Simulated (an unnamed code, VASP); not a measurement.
# TiTe2: VASP beside the unnamed code, part 2 of 3

Aim: how closely do two programs agree when they are given the same cell, functional and k mesh? The cell is taken from a series of runs on this material, whose earlier steps may have relaxed, scaled, displaced or heated it; both programs get it as it stands.

VASP 6.6.1 and the unnamed code.

So far: Starting point; the unnamed code: zone-centre phonons, PBE, pair 1.

## Step 3: VASP: zone-centre phonons, PBE, pair 1

Level of this step: PBE, no spin polarisation; plane waves and PAW (Ti_sv, Te) (VASP).

The same cell, functional, mesh and smearing now go to VASP, with its own data sets.

Lines of VASP's logs that name or quote its potential files are left out.

INCAR

```
SYSTEM = TiTe2
PREC = Accurate
ENCUT = 500
EDIFF = 1E-08
NELM = 120
ISMEAR = 1
SIGMA = 0.2
LREAL = .FALSE.
ALGO = Normal
GGA = PE
NBANDS = 18
LASPH = .TRUE.
LORBIT = 11
LWAVE = .FALSE.
LCHARG = .FALSE.
ISIF = 2
IBRION = 8
GGA_COMPAT = .FALSE.
NELMDL = -8
KPAR = 2
```

POSCAR

```
TiTe2
1.0
    3.7539879042      0.0000000000      0.0000000000
   -1.8769939521      3.2835593795      0.0000000000
    0.0000000000      0.0000000000     30.4240000000
Ti Te
1 2
Direct
    0.0000000000      0.0000000000      0.3286878780
    0.3325328967      0.6650657935      0.3856702652
    0.6674671032      0.3349342065      0.2717054908
```

KPOINTS

```
Automatic mesh
0
Gamma
12 12 1
0 0 0
```

PAW data sets: Ti_sv and Te (PBE family, release 64).

On the command line:

```console
$ mpirun -np 2 vasp_std
```

Numbers of over 12 decimals in the logs are rounded to 6 here.

What it wrote:

```text
[banner, memory and clock lines left out]
running    2 mpi-ranks, on    1 nodes
 distrk:  each k-point on    1 cores,    2 groups
 distr:  one band on    1 cores,    1 groups

 POSCAR found type information on POSCAR TiTe
 POSCAR found :  2 types and       3 ions
 LDA part: xc-table for (Slater+PW92), standard interpolation
 POSCAR, INCAR and KPOINTS ok, starting setup
 FFT: planning ... GRIDC
 FFT: planning ... GRID_SOFT
 FFT: planning ... GRID
 WAVECAR not read
 entering main loop
       N       E                     dE             d eps       ncg     rms          rms(c)
DAV:   1     0.145762883469E+03    0.14576E+03   -0.98828E+03  1900   0.936E+02
DAV:   2     0.955816848297E+00   -0.14481E+03   -0.14209E+03  2044   0.221E+02
DAV:   3    -0.174516886371E+02   -0.18408E+02   -0.18312E+02  2870   0.700E+01
DAV:   4    -0.184907303245E+02   -0.10390E+01   -0.10342E+01  2116   0.166E+01
DAV:   5    -0.185968470449E+02   -0.10612E+00   -0.10606E+00  2482   0.416E+00
DAV:   6    -0.185976583836E+02   -0.81134E-03   -0.81129E-03  2182   0.486E-01
DAV:   7    -0.185976840759E+02   -0.25692E-04   -0.25692E-04  2462   0.765E-02
DAV:   8    -0.185976842761E+02   -0.20022E-06   -0.20023E-06  2184   0.764E-03    0.119E+01
DAV:   9    -0.187228700998E+02   -0.12519E+00   -0.40901E+01  1810   0.402E+01    0.166E+01
DAV:  10    -0.167003271519E+02    0.20225E+01   -0.46676E+01  1952   0.385E+01    0.650E+00
DAV:  11    -0.162902861389E+02    0.41004E+00   -0.14396E+00  1698   0.825E+00    0.284E+00
DAV:  12    -0.162045151884E+02    0.85771E-01   -0.11393E+00  2158   0.694E+00    0.165E+00
DAV:  13    -0.161962690216E+02    0.82462E-02   -0.35633E-01  1896   0.449E+00    0.974E-01
DAV:  14    -0.161857503685E+02    0.10519E-01   -0.93058E-02  1744   0.227E+00    0.310E-01
[...]
DAV:  25    -0.161851517386E+02   -0.48637E-05   -0.10490E-07  1676   0.144E-03    0.134E-03
DAV:  26    -0.161851549443E+02   -0.32058E-05   -0.16694E-07  1910   0.212E-03    0.105E-03
DAV:  27    -0.161851563913E+02   -0.14470E-05   -0.14003E-08  1580   0.662E-04    0.480E-04
DAV:  28    -0.161851574820E+02   -0.10907E-05   -0.12331E-08  1386   0.497E-04    0.521E-04
DAV:  29    -0.161851580926E+02   -0.61063E-06   -0.75811E-09  1556   0.435E-04    0.961E-05
DAV:  30    -0.161851582654E+02   -0.17283E-06   -0.12123E-09  1382   0.154E-04    0.115E-04
DAV:  31    -0.161851583230E+02   -0.57616E-07    0.38418E-12  1272   0.143E-04    0.417E-05
DAV:  32    -0.161851583315E+02   -0.85083E-08    0.65356E-10  1048   0.535E-05
   1 F= -.16185158E+02 E0= -.16186489E+02  d E =0.399206E-02
 Linear response reoptimize wavefunctions to high precision
DAV:   1    -0.161851583337E+02   -0.21605E-08    0.72048E-10  1218   0.297E-05
DAV:   2    -0.161851583338E+02   -0.40018E-10    0.74335E-10  1002   0.108E-05
 Linear response DOF=           6
 Linear response progress:
  Degree of freedom:   1/  6
       N       E                     dE             d eps       ncg     rms          rms(c)
RMM:   1    -0.745082239815E+00   -0.74508E+00    0.11152E+01  1570   0.135E+02
RMM:   2    -0.701346635989E+00    0.43736E-01   -0.43716E-01  2659   0.506E+00    0.207E-01
RMM:   3    -0.698621270373E+00    0.27254E-02   -0.23056E-02  3045   0.108E+00    0.106E-01
RMM:   4    -0.698965522925E+00   -0.34425E-03   -0.15801E-02  3573   0.485E-01    0.388E-02
RMM:   5    -0.700145823677E+00   -0.11803E-02   -0.97952E-04  3734   0.161E-01    0.224E-02
RMM:   6    -0.700820934397E+00   -0.67511E-03   -0.29323E-04  3480   0.797E-02    0.202E-02
RMM:   7    -0.700986754851E+00   -0.16582E-03   -0.61560E-05  3436   0.427E-02    0.341E-03
RMM:   8    -0.700889527565E+00    0.97227E-04   -0.25253E-05  3970   0.203E-02    0.130E-03
RMM:   9    -0.700912534987E+00   -0.23007E-04   -0.13463E-05  3962   0.970E-03    0.586E-04
RMM:  10    -0.700921566238E+00   -0.90313E-05   -0.56621E-06  4096   0.509E-03    0.333E-04
RMM:  11    -0.700938786430E+00   -0.17220E-04   -0.41496E-06  3732   0.331E-03    0.212E-04
RMM:  12    -0.700932807145E+00    0.59793E-05   -0.26592E-06  3925   0.219E-03    0.535E-05
[...]
RMM:   5    -0.701345567005E+00   -0.10922E-02   -0.10457E-03  3736   0.170E-01    0.285E-02
RMM:   6    -0.701957095661E+00   -0.61153E-03   -0.31276E-04  3461   0.853E-02    0.184E-02
RMM:   7    -0.702323715015E+00   -0.36662E-03   -0.57647E-05  3533   0.442E-02    0.435E-03
RMM:   8    -0.702166664421E+00    0.15705E-03   -0.19120E-05  4013   0.219E-02    0.174E-03
RMM:   9    -0.702200340864E+00   -0.33676E-04   -0.75967E-06  4050   0.102E-02    0.712E-04
RMM:  10    -0.702210868343E+00   -0.10527E-04   -0.37174E-06  4210   0.536E-03    0.421E-04
RMM:  11    -0.702228553270E+00   -0.17685E-04   -0.47266E-06  3790   0.318E-03    0.202E-04
RMM:  12    -0.702225190662E+00    0.33626E-05   -0.12458E-06  4135   0.192E-03    0.867E-05
RMM:  13    -0.702223925444E+00    0.12652E-05   -0.15291E-06  4156   0.124E-03    0.853E-05
RMM:  14    -0.702223095644E+00    0.82980E-06   -0.88172E-07  4181   0.883E-04    0.200E-04
RMM:  15    -0.702222697654E+00    0.39799E-06   -0.23894E-06  3993   0.662E-04    0.172E-04
RMM:  16    -0.702222885612E+00   -0.18796E-06   -0.18920E-07  4224   0.513E-04    0.194E-04
RMM:  17    -0.702222811698E+00    0.73914E-07   -0.66648E-07  4181   0.419E-04    0.220E-04
[...]
RMM:  12    -0.731589259264E+00    0.83980E-06   -0.17734E-05  3859   0.636E-03    0.118E-04
RMM:  13    -0.731589476849E+00   -0.21759E-06   -0.14128E-05  3633   0.543E-03    0.114E-04
RMM:  14    -0.731590542227E+00   -0.10654E-05   -0.11076E-05  3871   0.459E-03    0.172E-04
[...]
RMM:  19    -0.731589927268E+00   -0.74636E-07   -0.47204E-06  3617   0.259E-03    0.177E-04
RMM:  20    -0.731590157449E+00   -0.23018E-06   -0.38135E-06  3532   0.237E-03    0.252E-04
RMM:  21    -0.731590292837E+00   -0.13539E-06   -0.34220E-06  3565   0.219E-03    0.332E-04
RMM:  22    -0.731590405640E+00   -0.11280E-06   -0.29450E-06  3478   0.202E-03    0.448E-04
RMM:  23    -0.731590476450E+00   -0.70810E-07   -0.26933E-06  3469   0.187E-03    0.570E-04
RMM:  24    -0.731590477248E+00   -0.79826E-09   -0.24657E-06  3272   0.172E-03    0.535E-04
RMM:  25    -0.731590522074E+00   -0.44826E-07   -0.17661E-06  3615   0.154E-03    0.581E-04
RMM:  26    -0.731590551921E+00   -0.29847E-07   -0.18894E-06  3443   0.142E-03    0.604E-04
 first order change of Fermi-energy  -0.86557E-03
 force on displaced ion       1 direction 3 :   0.000   0.136  -9.924
 Linear response progress:
  Degree of freedom:   4/  6
       N       E                     dE             d eps       ncg     rms          rms(c)
RMM:   1    -0.423716748438E-01   -0.42372E-01    0.14967E-02  6399   0.106E+00
RMM:   2    -0.410970018184E-01    0.12747E-02   -0.40286E-03  5503   0.334E-01    0.720E-02
RMM:   3    -0.412785124978E-01   -0.18151E-03   -0.72729E-04  6148   0.124E-01    0.398E-02
RMM:   4    -0.413537570448E-01   -0.75245E-04   -0.14040E-04  6710   0.504E-02    0.311E-02
RMM:   5    -0.414894708559E-01   -0.13571E-03   -0.39475E-05  5932   0.340E-02    0.514E-03
RMM:   6    -0.414861659755E-01    0.33049E-05   -0.11630E-05  6147   0.160E-02    0.474E-03
RMM:   7    -0.414833868873E-01    0.27791E-05   -0.30836E-06  6214   0.829E-03    0.218E-03
RMM:   8    -0.414810243782E-01    0.23625E-05   -0.16379E-06  6635   0.408E-03    0.416E-04
RMM:   9    -0.414812846988E-01   -0.26032E-06   -0.30891E-06  6958   0.192E-03    0.234E-04
RMM:  10    -0.414814097144E-01   -0.12502E-06    0.11460E-06  7151   0.901E-04    0.974E-05
RMM:  11    -0.414814630343E-01   -0.53320E-07   -0.77823E-07  7129   0.474E-04    0.467E-05
RMM:  12    -0.414814098558E-01    0.53179E-07    0.59124E-07  7100   0.263E-04    0.176E-05
RMM:  13    -0.414814228976E-01   -0.13042E-07   -0.38295E-07  7201   0.156E-04    0.121E-05
RMM:  14    -0.414814257494E-01   -0.28518E-08    0.13524E-07  7080   0.967E-05    0.227E-06
RMM:  15    -0.414814291273E-01   -0.33780E-08   -0.10475E-07  7228   0.651E-05    0.247E-06
RMM:  16    -0.414814350361E-01   -0.59088E-08    0.53670E-08  7046   0.476E-05    0.625E-07
 first order change of Fermi-energy  -0.99158E-03
 force on displaced ion       2 direction 1 :  -2.847  -0.001   0.000
 Linear response progress:
  Degree of freedom:   5/  6
       N       E                     dE             d eps       ncg     rms          rms(c)
RMM:   1    -0.427808391565E-01   -0.42781E-01    0.13957E-02  3713   0.107E+00
RMM:   2    -0.413489440091E-01    0.14319E-02   -0.41105E-03  3213   0.334E-01    0.697E-02
RMM:   3    -0.415282487318E-01   -0.17930E-03   -0.70537E-04  3572   0.124E-01    0.385E-02
RMM:   4    -0.416076928313E-01   -0.79444E-04   -0.14300E-04  3892   0.517E-02    0.300E-02
RMM:   5    -0.417359235502E-01   -0.12823E-03   -0.39146E-05  3208   0.367E-02    0.125E-02
RMM:   6    -0.417416911129E-01   -0.57676E-05   -0.12858E-05  3342   0.246E-02    0.480E-03
RMM:   7    -0.417359828139E-01    0.57083E-05   -0.42511E-06  3871   0.101E-02    0.218E-03
RMM:   8    -0.417337393603E-01    0.22435E-05   -0.10731E-06  4003   0.425E-03    0.423E-04
RMM:   9    -0.417338583452E-01   -0.11898E-06   -0.25122E-06  4122   0.185E-03    0.332E-04
RMM:  10    -0.417341691918E-01   -0.31085E-06    0.38678E-07  4065   0.920E-04    0.106E-04
RMM:  11    -0.417342473621E-01   -0.78170E-07   -0.42920E-07  4123   0.498E-04    0.530E-05
RMM:  12    -0.417341857390E-01    0.61623E-07    0.27056E-07  4129   0.274E-04    0.211E-05
RMM:  13    -0.417341961264E-01   -0.10387E-07   -0.18104E-07  4183   0.161E-04    0.126E-05
RMM:  14    -0.417342043087E-01   -0.81822E-08    0.49246E-08  4172   0.994E-05    0.567E-06
 first order change of Fermi-energy  -0.38904E-02
 force on displaced ion       2 direction 2 :  -0.000  -2.859   0.058
 Linear response progress:
  Degree of freedom:   6/  6
       N       E                     dE             d eps       ncg     rms          rms(c)
RMM:   1    -0.817402622476E-01   -0.81740E-01    0.35641E-02  3686   0.122E+00
RMM:   2    -0.801174976982E-01    0.16228E-02   -0.48048E-03  3376   0.357E-01    0.115E-01
RMM:   3    -0.803201141264E-01   -0.20262E-03   -0.90691E-04  3079   0.208E-01    0.115E-01
RMM:   4    -0.802310013360E-01    0.89113E-04   -0.40333E-04  3039   0.157E-01    0.510E-02
RMM:   5    -0.802509540930E-01   -0.19953E-04   -0.11428E-04  3357   0.647E-02    0.364E-02
RMM:   6    -0.803063907405E-01   -0.55437E-04   -0.43250E-05  3335   0.454E-02    0.975E-03
RMM:   7    -0.803020990844E-01    0.42917E-05   -0.16101E-05  3773   0.223E-02    0.556E-03
RMM:   8    -0.803021391928E-01   -0.40108E-07   -0.37396E-06  3976   0.106E-02    0.293E-03
RMM:   9    -0.803018601618E-01    0.27903E-06   -0.81223E-07  3815   0.528E-03    0.117E-03
RMM:  10    -0.803029020786E-01   -0.10419E-05   -0.14642E-06  4001   0.264E-03    0.617E-04
RMM:  11    -0.803031852763E-01   -0.28320E-06    0.83350E-07  3932   0.132E-03    0.248E-04
RMM:  12    -0.803033105975E-01   -0.12532E-06   -0.86218E-07  3770   0.742E-04    0.842E-05
RMM:  13    -0.803034239311E-01   -0.11333E-06   -0.40968E-07  3988   0.401E-04    0.354E-05
RMM:  14    -0.803037349148E-01   -0.31098E-06   -0.43542E-07  3657   0.283E-04    0.698E-05
RMM:  15    -0.803038363154E-01   -0.10140E-06   -0.94150E-08  3785   0.158E-04    0.304E-05
RMM:  16    -0.803039254012E-01   -0.89086E-07    0.25178E-08  3815   0.111E-04    0.485E-05
RMM:  17    -0.803039824221E-01   -0.57021E-07    0.29142E-07  3634   0.105E-04    0.164E-05
RMM:  18    -0.803039786925E-01    0.37296E-08    0.13968E-07  4014   0.624E-05    0.663E-06
RMM:  19    -0.803039809844E-01   -0.22918E-08    0.79350E-08  3664   0.590E-05    0.139E-05
 first order change of Fermi-energy   0.22965E+00
 force on displaced ion       2 direction 3 :   0.000   0.068  -6.654
 Linear response finished
```

Hardware: 2 MPI ranks of Intel Xeon Platinum 8259CL at 2.50GHz (Skylake/Cascade Lake), shared host.

Parts of OUTCAR (step 3):

```text
ion  position               nearest neighbor table
   1  0.000  0.000  0.329-   3 2.78   2 2.78   3 2.78   2 2.78   3 2.79   2 2.79
   2  0.333  0.665  0.386-   1 2.78   1 2.78   1 2.79
   3  0.667  0.335  0.272-   1 2.78   1 2.78   1 2.79

  LATTYP: Found a base centered orthorhombic cell.
 ALAT       =     3.7539879042
 B/A-ratio  =     1.7493713157
 C/A-ratio  =     8.1044480633

 Subroutine GETGRP returns: Found  4 space group operations
 (whereof  2 operations were pure point group operations)

The static configuration has the point symmetry C_1h.
 The point group associated with its full space group is C_2h.

 Found     43 irreducible k-points:

   k-points           NKPTS =     43   k-points in BZ     NKDIM =     43   number of bands    NBANDS=     18

   dimension x,y,z NGX =    28 NGY =   28 NGZ =  224
   dimension x,y,z NGXF=    56 NGYF=   56 NGZF=  448

   ENCUT  =  500.0 eV  36.75 Ry    6.06 a.u.   6.84  6.90 55.47*2*pi/ulx,y,z

   NELECT =      24.0000    total number of electrons

 k-points in reciprocal lattice and weights: Automatic mesh
   0.00000000  0.00000000  0.00000000       0.007
   0.08333333 -0.00000000  0.00000000       0.028
   0.16666667 -0.00000000  0.00000000       0.028
   0.25000000  0.00000000  0.00000000       0.028
   0.33333333  0.00000000  0.00000000       0.028
   0.41666667 -0.00000000  0.00000000       0.028
   0.50000000  0.00000000  0.00000000       0.014
   0.00000000  0.08333333  0.00000000       0.014
   0.08333333  0.08333333  0.00000000       0.028
[...]
0.16666667  0.41666667  0.00000000       0.014
   0.00000000  0.50000000  0.00000000       0.007

 average (electrostatic) potential at core
       1 -84.0086       2 -96.3999       3 -96.3999

  Total       -0.0898274     -0.3479116      0.0184727      0.0000000     -0.0002420      0.0000000
  in kB       -0.3837648     -1.4863650      0.0789199      0.0000000     -0.0010339      0.0000000
  external PRESSURE =      -0.5970700 kB  Pullay stress =       0.0000000 kB

  energy-cutoff  :      500.00
  volume of cell :      375.02
      direct lattice vectors                 reciprocal lattice vectors
     3.753987904  0.000000000  0.000000000     0.266383384  0.152273780  0.000000000
    -1.876993952  3.283559380  0.000000000     0.000000000  0.304547561  0.000000000
     0.000000000  0.000000000 30.424000000     0.000000000  0.000000000  0.032868788

 POSITION                                       TOTAL-FORCE (eV/Angst)
 -----------------------------------------------------------------------------------
      0.00000      0.00000     10.00000         0.000000      0.000000      0.000000
     -0.00000      2.18378     11.73363         0.000000     -0.000110      0.009009
      1.87699      1.09978      8.26637        -0.000000      0.000110     -0.009009
 -----------------------------------------------------------------------------------
    total drift:                                0.000000      0.000000     -0.000066

 Eigenvectors and eigenvalues of the dynamical matrix
 ----------------------------------------------------

   1 f  =    7.757626 THz    48.742602 2PiTHz  258.766552 cm-1    32.082949 meV
             X         Y         Z           dx          dy          dz
      0.000000  0.000000 10.000000    -0.000000   -0.018834    0.917376
     -0.000000  2.183783 11.733632    -0.000000    0.005673   -0.281071
      1.876994  1.099776  8.266368     0.000000    0.005673   -0.281071

   2 f  =    4.543689 THz    28.548838 2PiTHz  151.561143 cm-1    18.791178 meV
             X         Y         Z           dx          dy          dz
      0.000000  0.000000 10.000000    -0.000000   -0.916144   -0.018724
     -0.000000  2.183783 11.733632     0.000000    0.283073    0.005852
      1.876994  1.099776  8.266368     0.000000    0.283073    0.005852

   3 f  =    4.494297 THz    28.238499 2PiTHz  149.913600 cm-1    18.586909 meV
             X         Y         Z           dx          dy          dz
      0.000000  0.000000 10.000000     0.917157   -0.000000   -0.000000
     -0.000000  2.183783 11.733632    -0.281800    0.000000   -0.000000
      1.876994  1.099776  8.266368    -0.281800    0.000000    0.000000

   4 f  =    3.997467 THz    25.116829 2PiTHz  133.341160 cm-1    16.532189 meV
             X         Y         Z           dx          dy          dz
      0.000000  0.000000 10.000000     0.000000    0.000000   -0.000000
     -0.000000  2.183783 11.733632    -0.000000    0.010056   -0.707035
      1.876994  1.099776  8.266368     0.000000   -0.010056    0.707035

   5 f  =    2.774253 THz    17.431145 2PiTHz   92.539113 cm-1    11.473383 meV
             X         Y         Z           dx          dy          dz
      0.000000  0.000000 10.000000    -0.000000   -0.000000    0.000000
     -0.000000  2.183783 11.733632     0.707107   -0.000000   -0.000000
      1.876994  1.099776  8.266368    -0.707107    0.000000    0.000000

   6 f  =    2.763931 THz    17.366292 2PiTHz   92.194823 cm-1    11.430696 meV
             X         Y         Z           dx          dy          dz
      0.000000  0.000000 10.000000     0.000000    0.000000   -0.000000
     -0.000000  2.183783 11.733632     0.000000    0.707035    0.010056
      1.876994  1.099776  8.266368    -0.000000   -0.707035   -0.010056

   7 f/i=    0.000914 THz     0.005740 2PiTHz    0.030472 cm-1     0.003778 meV
             X         Y         Z           dx          dy          dz
      0.000000  0.000000 10.000000    -0.000000   -0.020578    0.397040
     -0.000000  2.183783 11.733632    -0.000000   -0.033564    0.647952
      1.876994  1.099776  8.266368    -0.000000   -0.033564    0.647952

   8 f/i=    0.005198 THz     0.032662 2PiTHz    0.173397 cm-1     0.021498 meV
             X         Y         Z           dx          dy          dz
      0.000000  0.000000 10.000000     0.398526    0.000000    0.000000
     -0.000000  2.183783 11.733632     0.648528    0.000000    0.000000
      1.876994  1.099776  8.266368     0.648528    0.000000    0.000000

   9 f/i=    0.014644 THz     0.092010 2PiTHz    0.488467 cm-1     0.060562 meV
             X         Y         Z           dx          dy          dz
      0.000000  0.000000 10.000000     0.000000   -0.399878   -0.020743
     -0.000000  2.183783 11.733632     0.000000   -0.647079   -0.033514
      1.876994  1.099776  8.266368     0.000000   -0.647079   -0.033514

 ELASTIC MODULI CONTR FROM IONIC RELAXATION (kBar)
 Direction    XX          YY          ZZ          XY          YZ          ZX
 --------------------------------------------------------------------------------
 XX         -60.9548    -41.5095   -105.3670     -0.0000     32.7737      0.0000
 YY         -41.5095    -57.0000   -102.1277     -0.0000    -29.8237      0.0000
 ZZ        -105.3670   -102.1277   -214.2475     -0.0000      1.5317      0.0000
 XY          -0.0000     -0.0000     -0.0000    -13.7108      0.0000     34.6052
 YZ          32.7737    -29.8237      1.5317      0.0000   -112.2467     -0.0000
 ZX           0.0000      0.0000      0.0000     34.6052     -0.0000    -87.3415
 --------------------------------------------------------------------------------
```

## Step 4: Side by side

Known differences besides the potentials themselves: the unnamed code cuts the interaction across the vacuum, VASP repeats the sheet without a dipole correction; the data sets hold 44 valence electrons in the unnamed code (on its PAW soft_1 files) and 24 in VASP; the cutoff is 420 eV in the unnamed code and 500 eV in VASP. Total energies have different zeros and are not compared.

Both answers:

```
             quantity  unnamed  VASP  difference
optical mode 1 (cm⁻¹)    92.2   92.2     +0.05 %
optical mode 2 (cm⁻¹)    92.4   92.5     -0.19 %
optical mode 3 (cm⁻¹)   133.4  133.3     +0.05 %
optical mode 4 (cm⁻¹)   149.8  149.9     -0.05 %
optical mode 5 (cm⁻¹)   151.4  151.6     -0.11 %
optical mode 6 (cm⁻¹)   258.7  258.8     -0.03 %
```

Modes are paired by rising frequency, not by their patterns, so a pair may set unlike modes beside each other; they are those without the splitting of longitudinal modes. Where the cell holds vacuum, a pressure given here is an average over it and none of the material.

(Continued in part 3 of 3.)

[Lines on the potential files, build, host, timing and source positions are cut from VASP's logs without a mark.]

[Logs are printed without paths, hosts, clocks, repeated set-up lines and the standing remarks that a program may print on its own settings, such as how far it seeks lower states.]

[Hosts, paths, dates, database ids (printed as entryN), source tags and the programs' standing remarks are cut or masked in the printed files.]

[VASP runs that did not converge can be left out without a line of their own.]
